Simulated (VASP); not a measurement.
Input:

```yaml
crystal:
  lattice:
    - [1.58000, -2.73664, 0.00000]
    - [1.58000, 2.73664, 0.00000]
    - [0.00000, 0.00000, 12.30000]
  atoms:
    - { symbol: Mo, position: [0.34278, 0.69003, 0.25370] }
    - { symbol: Mo, position: [0.68232, 0.34802, 0.75017] }
    - { symbol: S, position: [0.32003, 0.66854, 0.87488] }
    - { symbol: S, position: [0.66878, 0.31721, 0.37656] }
    - { symbol: S, position: [0.66217, 0.33168, 0.12156] }
    - { symbol: S, position: [0.32392, 0.64451, 0.62313] }
```

Level of theory: PBE GGA, VASP's PBE PAW potentials (set 64) (plane waves; VASP). Run with 300 eV cut-off, 5×5×1 Γ-centred mesh, Fermi-Dirac smearing of 0.010 eV, potentials Mo_sv S.

At this cut-off the stress carries a Pulay error, which pulls relaxed volumes low.

**Question.** Which forces act on the atoms, in eV/Å?

**Answer.** 
| atom | Fx | Fy | Fz |
|---|---|---|---|
| Mo1 | -1.409 | -1.230 | -1.831 |
| Mo2 | -1.668 | 0.161 | -0.411 |
| S3 | 0.757 | -0.427 | 0.609 |
| S4 | 0.888 | 0.933 | 0.995 |
| S5 | 0.517 | 0.297 | 0.826 |
| S6 | 0.914 | 0.266 | -0.187 |

**Question.** Give the stress tensor in GPa (positive for a compressed cell).

**Answer.** 
```
 4.16  -0.20   0.37
-0.20   2.58  -0.20
 0.37  -0.20   5.03
```
The pressure is its mean diagonal, 3.92 GPa.

The structure is a typed MoS2 crystal. The cell was not relaxed at this level, atoms are displaced from their ideal sites. The k-mesh is coarse (spacing up to 0.51 per Å, 2π included), so the numbers may not be converged in it.
